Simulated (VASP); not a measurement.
OSZICAR of a VASP run on SrF2 (fluorite):

**OSZICAR**
```
       N       E                     dE             d eps       ncg     rms          rms(c)
DAV:   1    -0.598733035001E+03   -0.59873E+03   -0.14327E+04    96   0.147E+03
DAV:   2    -0.758130769008E+03   -0.15940E+03   -0.14960E+03   128   0.307E+02
DAV:   3    -0.763436699920E+03   -0.53059E+01   -0.53017E+01   112   0.612E+01
DAV:   4    -0.763586098356E+03   -0.14940E+00   -0.14935E+00   152   0.763E+00
DAV:   5    -0.225418399743E+02    0.74104E+03   -0.55106E+00    96   0.230E+01    0.130E+01
DAV:   6    -0.202533009099E+02    0.22885E+01   -0.87507E+00    96   0.234E+01    0.100E+01
DAV:   7    -0.204563306411E+02   -0.20303E+00   -0.10057E+00   104   0.685E+00    0.712E+00
DAV:   8    -0.204244753446E+02    0.31855E-01   -0.81035E-02   128   0.271E+00    0.389E+00
DAV:   9    -0.204235764827E+02    0.89886E-03   -0.34165E-02   128   0.173E+00    0.208E+00
DAV:  10    -0.204266189850E+02   -0.30425E-02   -0.24220E-03   136   0.544E-01    0.125E+00
DAV:  11    -0.204288753166E+02   -0.22563E-02   -0.15017E-03   104   0.322E-01    0.792E-01
DAV:  12    -0.204305198781E+02   -0.16446E-02   -0.63178E-04   136   0.209E-01    0.489E-01
DAV:  13    -0.204314807680E+02   -0.96089E-03   -0.20764E-04   112   0.130E-01    0.296E-01
DAV:  14    -0.204320085720E+02   -0.52780E-03   -0.10285E-04   128   0.873E-02    0.178E-01
DAV:  15    -0.204322885675E+02   -0.28000E-03   -0.50141E-05   112   0.558E-02    0.109E-01
DAV:  16    -0.204324338766E+02   -0.14531E-03   -0.25286E-05   112   0.364E-02    0.665E-02
DAV:  17    -0.204325079915E+02   -0.74115E-04   -0.12282E-05   104   0.242E-02    0.409E-02
DAV:  18    -0.204325453819E+02   -0.37390E-04   -0.60879E-06    96   0.166E-02    0.252E-02
DAV:  19    -0.204325641301E+02   -0.18748E-04   -0.29985E-06    96   0.114E-02    0.156E-02
DAV:  20    -0.204325734852E+02   -0.93551E-05   -0.15210E-06    88   0.828E-03    0.972E-03
DAV:  21    -0.204325781346E+02   -0.46494E-05   -0.74959E-07    88   0.567E-03    0.613E-03
DAV:  22    -0.204325804464E+02   -0.23118E-05   -0.37242E-07    96   0.391E-03    0.389E-03
DAV:  23    -0.204325815919E+02   -0.11455E-05   -0.18170E-07    88   0.271E-03    0.247E-03
DAV:  24    -0.204325821591E+02   -0.56723E-06   -0.98664E-08    80   0.198E-03
   1 F= -.20432582E+02 E0= -.20432582E+02  d E =-.172741E-22
```

Q: Which electronic solver shows in the log?

A: It is blocked Davidson (ALGO = Normal, or the opening steps of other solvers). The INCAR had ALGO = Normal.

Q: Can the final energy be trusted as converged?

A: Self-consistency was reached. It stopped with EDIFF = 1E-6, NELM = 100 (HSE06 screened hybrid, plane waves, VASP's PBE PAW potentials (set 64)).

The compound is SrF2 in the fluorite structure. The cell was not relaxed at this level. The k-mesh is coarse (spacing up to 0.92 per Å, 2π included), so the numbers may not be converged in it.
